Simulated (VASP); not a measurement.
OSZICAR of a VASP run on CsPbI$_{3}$ (space group Pm-3m):

File OSZICAR:
```
       N       E                     dE             d eps       ncg     rms          rms(c)
DAV:   1     0.293673327887E+03    0.29367E+03   -0.13281E+04   216   0.917E+02
DAV:   2     0.139570073503E+02   -0.27972E+03   -0.27682E+03   276   0.270E+02
DAV:   3    -0.136840938023E+02   -0.27641E+02   -0.27599E+02   254   0.947E+01
DAV:   4    -0.145018429701E+02   -0.81775E+00   -0.81723E+00   296   0.220E+01
DAV:   5    -0.145273601913E+02   -0.25517E-01   -0.25516E-01   268   0.254E+00    0.354E+00
DAV:   6    -0.142143496777E+02    0.31301E+00   -0.57416E-01   286   0.468E+00    0.236E+00
DAV:   7    -0.141808772677E+02    0.33472E-01   -0.37241E-01   266   0.285E+00    0.111E+00
DAV:   8    -0.141873261671E+02   -0.64489E-02   -0.53545E-02   214   0.186E+00    0.230E-01
DAV:   9    -0.141862876676E+02    0.10385E-02   -0.82349E-03   248   0.783E-01    0.105E-01
DAV:  10    -0.141864379992E+02   -0.15033E-03   -0.95921E-04   254   0.196E-01    0.473E-02
DAV:  11    -0.141864964567E+02   -0.58457E-04   -0.27509E-04   226   0.104E-01    0.274E-02
DAV:  12    -0.141864990594E+02   -0.26028E-05   -0.23356E-05   304   0.407E-02    0.211E-02
DAV:  13    -0.141864980645E+02    0.99496E-06   -0.36734E-06   198   0.135E-02
   1 F= -.14186498E+02 E0= -.14186498E+02  d E =-.566907E-13
```

Question: Which electronic solver shows in the log?

Answer: It is blocked Davidson (ALGO = Normal, or the opening steps of other solvers). The INCAR had ALGO = Normal.

Question: Can the final energy be trusted as converged?

Answer: The calculation finished and met its thresholds. It stopped with EDIFF = 1E-6, NELM = 100 (PBE GGA, plane waves, VASP's PBE PAW potentials (set 64)).

The structure comes from a computed database's CsPbI3 entry; how it stands against other phases isn't given here. The cell was not relaxed at this level. The run is one of a series of settings (AEXX removed, HFSCREEN removed, ISYM removed, LHFCALC removed, PRECFOCK removed against the base run), some of them coarse on purpose.
